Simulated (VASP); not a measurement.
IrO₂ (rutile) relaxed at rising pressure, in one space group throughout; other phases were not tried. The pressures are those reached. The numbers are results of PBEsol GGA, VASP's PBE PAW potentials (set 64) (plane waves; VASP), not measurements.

```csv
P (GPa),V (Å³/atom),k-mesh
0.04,10.601,7×7×10
4.91,10.432,7×7×10
9.90,10.274,7×7×10
20.00,9.990,7×7×10
30.02,9.744,7×7×10
```

Question: Fit an equation of state and predict the volume at 45.03 GPa.

Answer: Least squares on the third-order Birch-Murnaghan form, P = (3B0/2)(y⁷ − y⁵)[1 + (3/4)(B′ − 4)(y² − 1)] with y = (V0/V)^(1/3), gives V0 = 10.602 Å³/atom, B0 = 293 GPa and B′ = 4.6, and so 9.428 Å³/atom. The run gave 9.428 Å³/atom, -0.0 % from the fit.

Pressures at which the relaxation failed are left out.

The compound is IrO2 in the rutile structure.
